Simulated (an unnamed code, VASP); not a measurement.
**Two plane-wave programs on SiSeS**

```
Si S Se
1.0
     3.37494    0.00000    0.00000
    -1.68747    2.92278    0.00000
     0.00000    0.00000   32.00000
Si S Se
1 1 1
Cartesian
  0.0000 0.0000 16.0512
  0.0000 1.9485 17.3546
  1.6875 0.9743 14.5942
```

The cell was built by a generator and needn't be a form met in nature.

Alike in both runs: functional PBE; dispersion D3(BJ); k mesh 9 × 9 × 1; occupations gaussian, width 0.1 eV; no spin polarisation.

The unnamed code relaxed the structure, and its values are those at the end. VASP's run is a single point on that final structure, the one shown.

```csv
,VASP,unnamed code
version,VASP 6.6.1,unnamed code
potentials or method,"VASP PAW PBE potentials, release 64 (Si, S, Se)","scalar-relativistic, plane waves, PAW"
plane-wave cutoff (eV),520,420
valence electrons in the cell,16,26
```

|  | VASP | unnamed code | unnamed code less VASP |
| --- | --- | --- | --- |
| gap on the k mesh at the Fermi level (eV) | 0.72 | 0.73 | +0.004 |
| least direct gap on the mesh (eV) | 1.48 | 1.48 | +0.003 |
| rms of the force components (eV/Å) | 0.015 | 0.000 | -0.0142 |

The two sets of potentials don't hold the same shells in valence.

As with any semilocal functional, this PBE gap is likely too small.
